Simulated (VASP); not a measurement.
VASP runs on Cr (bcc, AFM order) share one base input (PBE GGA, plane waves, VASP's PBE PAW potentials (set 64)) and change the settings named in each case.

POSCAR:
```
Cr
2.8159650
  1.0000000000   0.0000000000   0.0000000000
  0.0000000000   1.0100015448   0.0000000000
  0.0000000000   0.0000000000   1.0255819941
Cr
2
Cartesian
  0.0000000000   0.0000000000   0.0000000000
  0.5085770000   0.5050007724   0.5127909970
```

**KPOINTS**
```
Automatic mesh
0
Gamma
12 12 11
0 0 0
```

INCAR:
```
LORBIT = 10
PREC = Accurate
ISMEAR = 1   ! Methfessel-Paxton
LREAL = .False.   ! projection in real space or not
MAGMOM = 1.5 -1.5
ALGO = Normal   ! blocked Davidson
ENCUT = 400
EDIFF = 1E-6   ! SCF stop (eV)
LMAXMIX = 4
LASPH = .True.
LWAVE = .False.
SYSTEM = Cr
ISPIN = 2
GGA = PE   ! PBE
LCHARG = .False.
SIGMA = 0.1   ! width (eV)
ISIF = 2
NELM = 100
```

POTCAR, in this order: Cr_pv (PBE.64 set). Program: vasp_std.

| change | E(σ→0) (eV/atom) | pressure (GPa) | largest force (eV/Å) | −TS (eV) |
|---|---|---|---|---|
| base run | -9.5227 | 1.84 | 0.149 | 0.0003 |
| ISPIN = 1, the spin start removed | -9.5103 | -2.31 | 0.119 | 0.0001 |
| MAGMOM = 0 0 | -9.5103 | -2.22 | 0.120 | 0.0001 |
| MAGMOM = 1.5 1.5 | -9.5103 | -2.35 | 0.120 | 0.0001 |
| NUPDOWN = 0 | -9.5227 | 1.84 | 0.149 | 0.0003 |
| NUPDOWN = 1 | -9.3356 | -0.15 | 0.118 | -0.0005 |
| NUPDOWN = 2 | -8.9102 | 6.75 | 0.075 | 0.0003 |

The cell is bcc Cr strained to an orthorhombic shape, with one atom moved off its ideal site. It was not relaxed, so forces remain on its atoms. The base run starts from antiparallel moments; the non-magnetic and parallel starts end higher, at one common energy. Spin orders with a longer period than this two-atom cell were not tried.
